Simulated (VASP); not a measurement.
OSZICAR of a VASP run on SnSe$_{2}$ (1T layered):

**OSZICAR**
```
...
RMM:  12    -0.251549849198E+01   -0.51291E-05   -0.26652E-06 16168   0.618E-04    0.362E-05
RMM:  13    -0.251549892834E+01   -0.43636E-06   -0.25053E-06 12647   0.472E-04    0.102E-05
RMM:  14    -0.251549834451E+01    0.58383E-06   -0.29987E-06 11303   0.426E-04    0.339E-06
 Linear response to external field, progress :
  Direction:   2
       N       E                     dE             d eps       ncg     rms          rms(c)
RMM:   1    -0.110019261391E+01   -0.11002E+01   -0.12726E-01 11931   0.108E+01
RMM:   2    -0.245623578190E+01   -0.13560E+01   -0.37734E-01 15843   0.251E+00    0.237E+00
RMM:   3    -0.237032803050E+01    0.85908E-01   -0.12701E-01 14508   0.190E+00    0.127E+00
RMM:   4    -0.246092323905E+01   -0.90595E-01   -0.10978E-01 15221   0.177E+00    0.335E-01
RMM:   5    -0.251264357453E+01   -0.51720E-01   -0.55343E-03 15546   0.499E-01    0.440E-02
RMM:   6    -0.251165765183E+01    0.98592E-03   -0.57979E-04 17002   0.149E-01    0.271E-02
RMM:   7    -0.251454807512E+01   -0.28904E-02   -0.10271E-04 15849   0.506E-02    0.471E-03
RMM:   8    -0.251545488894E+01   -0.90681E-03   -0.45255E-05 17254   0.173E-02    0.215E-03
RMM:   9    -0.251549171428E+01   -0.36825E-04   -0.23737E-05 15689   0.654E-03    0.590E-04
RMM:  10    -0.251544962484E+01    0.42089E-04   -0.65546E-06 17659   0.264E-03    0.211E-04
RMM:  11    -0.251545710330E+01   -0.74785E-05   -0.48314E-06 17155   0.114E-03    0.614E-05
RMM:  12    -0.251545892417E+01   -0.18209E-05   -0.96920E-07 15751   0.619E-04    0.420E-05
RMM:  13    -0.251545981854E+01   -0.89436E-06   -0.20157E-06 13166   0.482E-04    0.754E-06
 Linear response to external field, progress :
  Direction:   3
       N       E                     dE             d eps       ncg     rms          rms(c)
RMM:   1    -0.110990690273E+01   -0.11099E+01   -0.18055E+00  5267   0.981E+00
RMM:   2    -0.185863029890E+01   -0.74872E+00   -0.23938E-01  6399   0.237E+00    0.304E+00
RMM:   3    -0.109708337270E+01    0.76155E+00   -0.88790E-01  5836   0.356E+00    0.770E-01
RMM:   4    -0.110015675285E+01   -0.30734E-02   -0.13338E-01  5993   0.142E+00    0.551E-01
RMM:   5    -0.112977815827E+01   -0.29621E-01   -0.34031E-02  5788   0.988E-01    0.172E-01
RMM:   6    -0.113832183261E+01   -0.85437E-02   -0.40773E-03  6743   0.330E-01    0.105E-01
RMM:   7    -0.114646109049E+01   -0.81393E-02   -0.81814E-04  6089   0.154E-01    0.242E-02
RMM:   8    -0.114767242620E+01   -0.12113E-02   -0.76035E-05  6579   0.441E-02    0.146E-02
RMM:   9    -0.114789732016E+01   -0.22489E-03   -0.21794E-05  6041   0.224E-02    0.256E-03
RMM:  10    -0.114791534450E+01   -0.18024E-04   -0.11802E-06  6824   0.640E-03    0.149E-03
RMM:  11    -0.114793151312E+01   -0.16169E-04    0.33747E-06  6438   0.347E-03    0.367E-04
RMM:  12    -0.114792204353E+01    0.94696E-05   -0.72989E-06  6752   0.126E-03    0.169E-04
RMM:  13    -0.114791923084E+01    0.28127E-05    0.82331E-07  6009   0.716E-04    0.698E-05
RMM:  14    -0.114791872767E+01    0.50317E-06   -0.52136E-06  5612   0.392E-04    0.464E-05
RMM:  15    -0.114791648253E+01    0.22451E-05   -0.28535E-07  4564   0.331E-04    0.302E-05
RMM:  16    -0.114791681562E+01   -0.33309E-06    0.10703E-07  2848   0.300E-04    0.854E-06
 Linear response DOF=           4
 Linear response progress:
  Degree of freedom:   1/  4
       N       E                     dE             d eps       ncg     rms          rms(c)
RMM:   1    -0.209701192899E+00   -0.20970E+00    0.73323E-01 10048   0.145E+01
RMM:   2    -0.214987011427E+00   -0.52858E-02   -0.14669E-02 14779   0.993E-01    0.738E-02
RMM:   3    -0.214806566836E+00    0.18044E-03   -0.11313E-03 16252   0.258E-01    0.393E-02
RMM:   4    -0.214495647480E+00    0.31092E-03   -0.86933E-05 16456   0.792E-02    0.187E-02
RMM:   5    -0.214347331892E+00    0.14832E-03   -0.15283E-05 16318   0.322E-02    0.608E-03
RMM:   6    -0.214342455160E+00    0.48767E-05   -0.20325E-06 17424   0.112E-02    0.201E-03
RMM:   7    -0.214351111689E+00   -0.86565E-05   -0.29986E-07 17094   0.394E-03    0.269E-04
RMM:   8    -0.214352506827E+00   -0.13951E-05   -0.14844E-07 17551   0.154E-03    0.773E-05
RMM:   9    -0.214353579003E+00   -0.10722E-05   -0.22304E-08 17427   0.713E-04    0.189E-05
RMM:  10    -0.214353635496E+00   -0.56493E-07    0.35347E-09 18219   0.370E-04    0.131E-05
RMM:  11    -0.214353617843E+00    0.17653E-07    0.21280E-08 18519   0.225E-04    0.364E-06
RMM:  12    -0.214353638532E+00   -0.20689E-07    0.21411E-08 18570   0.153E-04    0.175E-06
RMM:  13    -0.214353620838E+00    0.17694E-07    0.77723E-09 18877   0.117E-04    0.945E-07
RMM:  14    -0.214353617383E+00    0.34548E-08    0.67454E-09 17811   0.972E-05    0.442E-07
 Linear response progress:
  Degree of freedom:   2/  4
       N       E                     dE             d eps       ncg     rms          rms(c)
RMM:   1    -0.225304197043E+00   -0.22530E+00    0.77709E-01  4252   0.151E+01
RMM:   2    -0.229393917493E+00   -0.40897E-02   -0.17047E-02  6100   0.100E+00    0.109E-01
RMM:   3    -0.228387106367E+00    0.10068E-02   -0.16562E-03  6394   0.291E-01    0.617E-02
RMM:   4    -0.227657769820E+00    0.72934E-03   -0.26752E-04  6523   0.112E-01    0.322E-02
RMM:   5    -0.227163510002E+00    0.49426E-03   -0.15762E-04  6593   0.775E-02    0.870E-03
RMM:   6    -0.227174870071E+00   -0.11360E-04   -0.30653E-05  6514   0.273E-02    0.280E-03
RMM:   7    -0.227226907496E+00   -0.52037E-04   -0.96046E-06  6783   0.110E-02    0.147E-03
RMM:   8    -0.227225612455E+00    0.12950E-05    0.13252E-06  6875   0.445E-03    0.632E-04
RMM:   9    -0.227233967046E+00   -0.83546E-05   -0.51645E-07  6787   0.193E-03    0.122E-04
RMM:  10    -0.227233331331E+00    0.63571E-06   -0.29871E-06  7123   0.834E-04    0.757E-05
RMM:  11    -0.227234682442E+00   -0.13511E-05   -0.13111E-07  6805   0.403E-04    0.172E-05
RMM:  12    -0.227234562200E+00    0.12024E-06   -0.12641E-07  7228   0.200E-04    0.139E-05
RMM:  13    -0.227234745022E+00   -0.18282E-06   -0.16796E-07  7184   0.124E-04    0.343E-06
RMM:  14    -0.227234774814E+00   -0.29792E-07   -0.55585E-08  7460   0.901E-05    0.247E-06
RMM:  15    -0.227234783884E+00   -0.90700E-08    0.41818E-09  6885   0.773E-05    0.661E-07
 Linear response progress:
  Degree of freedom:   3/  4
       N       E                     dE             d eps       ncg     rms          rms(c)
RMM:   1    -0.802975537538E-01   -0.80298E-01    0.68466E-02 33138   0.156E+00
RMM:   2    -0.801237412348E-01    0.17381E-03   -0.22777E-03 24666   0.285E-01    0.847E-02
RMM:   3    -0.803773987990E-01   -0.25366E-03   -0.17276E-04 27954   0.850E-02    0.454E-02
RMM:   4    -0.807472743466E-01   -0.36988E-03   -0.65324E-05 28784   0.533E-02    0.710E-03
RMM:   5    -0.807592161535E-01   -0.11942E-04   -0.16044E-05 30805   0.159E-02    0.326E-03
RMM:   6    -0.807549399088E-01    0.42762E-05   -0.13011E-05 30153   0.372E-03    0.142E-03
RMM:   7    -0.807593010631E-01   -0.43612E-05   -0.37618E-06 30181   0.145E-03    0.311E-04
RMM:   8    -0.807606323844E-01   -0.13313E-05    0.63319E-07 30497   0.500E-04    0.706E-05
RMM:   9    -0.807602029849E-01    0.42940E-06    0.82239E-07 30939   0.241E-04    0.118E-05
RMM:  10    -0.807603486187E-01   -0.14563E-06    0.17891E-10 33160   0.122E-04    0.681E-06
RMM:  11    -0.807603527849E-01   -0.41662E-08    0.20259E-07 34141   0.945E-05    0.231E-06
RMM:  12    -0.807603659387E-01   -0.13154E-07    0.15370E-07 36942   0.829E-05    0.728E-07
RMM:  13    -0.807603640039E-01    0.19348E-08    0.16300E-07 34588   0.804E-05    0.211E-07
RMM:  14    -0.807603665002E-01   -0.24963E-08    0.14566E-07 32563   0.799E-05    0.101E-07
RMM:  15    -0.807603653679E-01    0.11324E-08    0.16391E-07 32159   0.798E-05    0.103E-07
RMM:  16    -0.807603656344E-01   -0.26654E-09    0.15472E-07 32190   0.798E-05    0.568E-08
 Linear response progress:
  Degree of freedom:   4/  4
       N       E                     dE             d eps       ncg     rms          rms(c)
RMM:   1    -0.101080166521E+00   -0.10108E+00    0.68475E-02  7497   0.164E+00
RMM:   2    -0.994997196856E-01    0.15804E-02   -0.23460E-03  6000   0.261E-01    0.892E-02
RMM:   3    -0.993604879287E-01    0.13923E-03   -0.27622E-04  6471   0.858E-02    0.429E-02
RMM:   4    -0.993559477972E-01    0.45401E-05   -0.46973E-05  6488   0.444E-02    0.199E-02
RMM:   5    -0.993864089999E-01   -0.30461E-04   -0.24936E-05  6533   0.290E-02    0.621E-03
RMM:   6    -0.993852828250E-01    0.11262E-05   -0.46687E-07  6533   0.964E-03    0.151E-03
RMM:   7    -0.993863769569E-01   -0.10941E-05   -0.29271E-07  6527   0.256E-03    0.673E-04
RMM:   8    -0.993864543042E-01   -0.77347E-07   -0.49176E-09  6138   0.113E-03    0.121E-04
RMM:   9    -0.993865700264E-01   -0.11572E-06   -0.89754E-08  6705   0.455E-04    0.607E-05
RMM:  10    -0.993864300706E-01    0.13996E-06    0.32801E-08  6628   0.229E-04    0.151E-05
RMM:  11    -0.993865109191E-01   -0.80849E-07   -0.41521E-08  7192   0.123E-04    0.577E-06
RMM:  12    -0.993865509022E-01   -0.39983E-07    0.10281E-07  6845   0.927E-05    0.239E-06
RMM:  13    -0.993865580813E-01   -0.71791E-08    0.93457E-08  6825   0.829E-05    0.926E-07
 Linear response finished
```

Q: Which electronic solver shows in the log?

A: The RMM lines belong to the linear-response solver, which prints this label whatever ALGO says. They don't point to ALGO = Fast or VeryFast: the INCAR had ALGO = Normal, which uses blocked Davidson for the ground state.

Q: Did the linear-response loops run to their end, and is the last E the crystal's total energy?

A: They did: the log ends with "Linear response finished", and each loop shown stopped well before NELM = 100. The last E belongs to the response to a displacement and isn't the total energy. The run had EDIFF = 1E-8 (PBE GGA, plane waves, VASP's PBE PAW potentials (set 64)).   Without a dispersion term in the relaxation, distances and binding between the weakly bound layers, chains or molecules are unreliable, and so is what depends on them.

The compound is SnSe2 in the 1T layered structure. It was relaxed first, which changed the volume by +16 %.
